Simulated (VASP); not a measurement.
Output of a VASP run:

**OSZICAR**
```
       N       E                     dE             d eps       ncg     rms          rms(c)
DAV:   1     0.366480174012E+03    0.36648E+03   -0.20224E+04  6250   0.170E+03
DAV:   2     0.464570572312E-01   -0.36643E+03   -0.35939E+03  6721   0.434E+02
DAV:   3    -0.317696981659E+02   -0.31816E+02   -0.30657E+02  9244   0.108E+02
DAV:   4    -0.327323141410E+02   -0.96262E+00   -0.95382E+00  7496   0.199E+01
DAV:   5    -0.327619350709E+02   -0.29621E-01   -0.29596E-01  9158   0.352E+00    0.208E+01
DAV:   6    -0.310600643862E+02    0.17019E+01   -0.24464E+01  8920   0.337E+01    0.147E+01
DAV:   7    -0.304336050746E+02    0.62646E+00   -0.33017E+01  8930   0.341E+01    0.994E+00
DAV:   8    -0.296953016496E+02    0.73830E+00   -0.16461E+00  8645   0.987E+00    0.447E+00
DAV:   9    -0.295818570115E+02    0.11344E+00   -0.18990E+00  9375   0.747E+00    0.206E+00
DAV:  10    -0.295412276553E+02    0.40629E-01   -0.24874E-01  8812   0.349E+00    0.365E-01
DAV:  11    -0.295422816104E+02   -0.10540E-02   -0.34533E-03  7790   0.485E-01    0.384E-01
DAV:  12    -0.295415381311E+02    0.74348E-03   -0.14145E-03  8504   0.265E-01    0.244E-01
DAV:  13    -0.295409894182E+02    0.54871E-03   -0.35901E-03  9217   0.360E-01    0.354E-02
DAV:  14    -0.295409899692E+02   -0.55099E-06   -0.48430E-05  7122   0.522E-02    0.244E-02
DAV:  15    -0.295410005037E+02   -0.10535E-04   -0.41172E-05  9201   0.437E-02    0.399E-02
DAV:  16    -0.295409889798E+02    0.11524E-04   -0.27240E-05  9107   0.351E-02    0.176E-02
DAV:  17    -0.295409872039E+02    0.17759E-05   -0.14518E-05  9193   0.235E-02    0.586E-03
DAV:  18    -0.295409872543E+02   -0.50351E-07   -0.22127E-07  6143   0.355E-03
   1 F= -.29540987E+02 E0= -.29540950E+02  d E =-.110312E-03
```

File OUTCAR:
```
------------------------ aborting loop because EDIFF is reached ----------------------------------------
  FORCE on cell =-STRESS in cart. coord.  units (eV):
  Direction    XX          YY          ZZ          XY          YZ          ZX
  --------------------------------------------------------------------------------------
  Total        0.0707472      0.1457136      0.1390579      0.0000000      0.0000000      0.0000000
  in kB        1.8457798      3.8016361      3.6279910      0.0000000      0.0000000      0.0000000
  external PRESSURE =       3.0918023 kB  Pullay stress =       0.0000000 kB
  volume of cell :       61.41
      direct lattice vectors                 reciprocal lattice vectors
     3.945299847  0.000000000  0.000000000     0.253466159  0.000000000  0.000000000
     0.000000000  3.945299847  0.000000000     0.000000000  0.253466159  0.000000000
     0.000000000  0.000000000  3.945299847     0.000000000  0.000000000  0.253466159
 POSITION                                       TOTAL-FORCE (eV/Angst)
 -----------------------------------------------------------------------------------
      0.00000      0.00000      0.00000         0.000000      0.000000      0.075709
      0.00000      1.97265      1.97265         0.000000      0.000000     -0.020296
      1.97265      0.00000      2.02265         0.000000      0.000000     -0.354381
      1.97265      1.97265      0.00000         0.000000      0.000000      0.298968
 -----------------------------------------------------------------------------------
    total drift:                                0.000000      0.000000     -0.000031
  FREE ENERGIE OF THE ION-ELECTRON SYSTEM (eV)
  ---------------------------------------------------
  free  energy   TOTEN  =       -29.5409872543 eV

  energy  without entropy=      -29.5408769425  energy(sigma->0) =      -29.54095048
```
(Selected blocks of OUTCAR.)

### POSCAR
```
Pt3Ti
1
    3.9452998469     0.0000000000     0.0000000000
    0.0000000000     3.9452998469     0.0000000000
    0.0000000000     0.0000000000     3.9452998469
Ti Pt
1 3
Direct
  0.0000000000   0.0000000000   0.0000000000
  0.0000000000   0.5000000000   0.5000000000
  0.5000000000   0.0000000000   0.5126733080
  0.5000000000   0.5000000000   0.0000000000
```

Write an INCAR and KPOINTS that could have produced this output.

This is not unique; one that fits is the input of the run itself, PBE GGA, plane waves, VASP's PBE PAW potentials (set 64).

### INCAR
```
ALGO = Normal
EDIFF = 1E-7
ENCUT = 480
GGA = PE
ISIF = 2
ISMEAR = 1
LASPH = T
LCHARG = F
LMAXMIX = 6
LREAL = F
LWAVE = F
NELM = 100
PREC = Accurate
SIGMA = 0.1
SYSTEM = Pt3Ti
```

KPOINTS:
```
Regular mesh
0
G
8 8 8
```

POTCAR, in this order: Ti_sv Pt (PBE.64 set). Program: vasp_std.

The compound is Pt3Ti in the L1_2 structure. This cell was strained or had an atom moved on purpose.
